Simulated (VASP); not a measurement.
```xyz
6
Lattice="1.8417 -7.4356 0.0000 1.8417 7.4356 0.0000 0.0000 0.0000 3.6732" Properties=species:S:1:pos:R:3 pbc="T T T"
Zr     1.8352    -5.7763     2.7643
Zr     1.8735     5.8800     0.9581
Si     1.8917     0.7806     0.9206
Si     1.8401    -0.8916     2.7507
Si     1.7863     3.7360     2.7796
Si     1.8235    -3.7286     0.8465
```

Method: PBE GGA, VASP's PBE PAW potentials (set 64) (plane waves; VASP). Run with 300 eV cut-off, 5×5×5 Γ-centred mesh, Gaussian smearing of 0.050 eV, potentials Zr_sv Si.

Task: Predict the energy per atom (σ→0), largest force.

Result: 
- energy per atom (σ→0): -7.085 eV/atom
- largest force: 1.266 eV/Å

The structure comes from a computed database's ZrSi2 entry, a phase known from measurement. The cell was not relaxed at this level, atoms are displaced from their ideal sites.
